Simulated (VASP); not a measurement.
```xyz
8
Lattice="-2.8014 2.8014 5.5552 2.8014 -2.8014 5.5552 2.8014 2.8014 -5.5552" Properties=species:S:1:pos:R:3 pbc="T T T"
Ga     2.7522    -0.0073     2.7779
Ga     0.0312     0.0551     5.5189
Cu    -0.0512     2.8301     2.7768
Cu    -0.0323    -0.0417     0.0194
Se     1.4113     1.4372    -1.3695
Se     1.4327     4.1334     1.3820
Se     1.4192     1.3993     4.1139
Se     1.4411    -1.4020     7.0013
```

Method: PBE GGA, VASP's PBE PAW potentials (set 64) (plane waves; VASP 6.6.1). Numerical set-up: 300 eV cut-off, 3×3×3 Γ-centred mesh shifted by (0.5, 0.5, 0.5), Fermi-Dirac smearing of 0.10 eV, potentials Ga_d Cu Se.

At this cut-off the stress carries a Pulay error, which pulls relaxed volumes low.

**Question.** What does the run give for the energy per atom (σ→0), pressure, largest force?

**Answer.** 
```json
{
  "energy per atom (σ→0)": "-3.867 eV/atom",
  "pressure": "2.74 GPa",
  "largest_force": "0.895 eV/Å"
}
```

The structure comes from a computed database's GaCuSe2 entry; how it stands against other phases isn't given here. The cell was not relaxed at this level, atoms are displaced from their ideal sites. The k-mesh is coarse (spacing up to 0.53 per Å, 2π included), so the numbers may not be converged in it.
